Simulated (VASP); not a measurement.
Calculation: PBEsol GGA, VASP's PBE PAW potentials (set 64) (plane waves; VASP).

The input files of a VASP run:

**POSCAR**
```
Li2Se
1
    0.0000000000     2.7865676425     2.7865676425
    2.7865676425     0.0000000000     2.7865676425
    2.7865676425     2.7865676425     0.0000000000
Li Se
2 1
Direct
  0.2500000000   0.2500000000   0.2500000000
  0.7500000000   0.7500000000   0.7500000000
  0.0000000000   0.0000000000   0.0000000000
```

### INCAR
```
NSW=40
EDIFFG=-0.02   ! ionic stop
ALGO=Normal
ISMEAR=0   ! Gaussian
LCHARG=F
LASPH=T   ! aspherical one-centre terms
LWAVE=F
LREAL=F   ! projection in real space or not
ISIF=3   ! ions, shape and volume
SYSTEM=Li2Se
LMAXMIX=4
EDIFF=1E-6
NELM=100   ! most electronic steps
GGA=PS
IBRION=2
SIGMA=0.05
ENCUT=620   ! plane-wave cut-off (eV)
PSTRESS=200
PREC=Accurate
```

### KPOINTS
```
K-points
0
G
  7 7 7
```

POTCAR, in this order: Li_sv Se (PBE.64 set). Program: vasp_std.

Energy and stress use the plane-wave basis of the starting cell.

**Question.** What does the run give for the energy per atom (σ→0), volume per atom?

**Answer.** 
```
Item                           Result
---------------------  --------------
energy per atom (σ→0)  -3.625 eV/atom
volume per atom         12.85 Å³/atom
```

**OSZICAR**
```
...
DAV:   1    -0.108810000480E+02   -0.94344E-01   -0.16983E-01   430   0.338E+00    0.584E-01
DAV:   2    -0.108754826464E+02    0.55174E-02   -0.24428E-02   548   0.120E+00    0.339E-01
DAV:   3    -0.108736666846E+02    0.18160E-02   -0.50839E-03   428   0.440E-01    0.142E-01
DAV:   4    -0.108736135991E+02    0.53086E-04   -0.25916E-04   594   0.118E-01    0.627E-02
DAV:   5    -0.108736065522E+02    0.70470E-05   -0.46842E-05   666   0.565E-02    0.196E-02
DAV:   6    -0.108736042856E+02    0.22666E-05   -0.64797E-06   542   0.281E-02    0.458E-03
DAV:   7    -0.108736045564E+02   -0.27077E-06   -0.67379E-07   280   0.837E-03
   3 F= -.60613738E+01 E0= -.60613738E+01  d E =-.158887E+00
```

The compound is Li2Se in the antifluorite structure. This run relaxes it under an external pressure of 20 GPa. F and E0 in the last line of OSZICAR therefore include the pressure–volume term (an enthalpy), while the energy per atom in the table leaves it out. Symmetry was kept, so distortions that lower it aren't found.
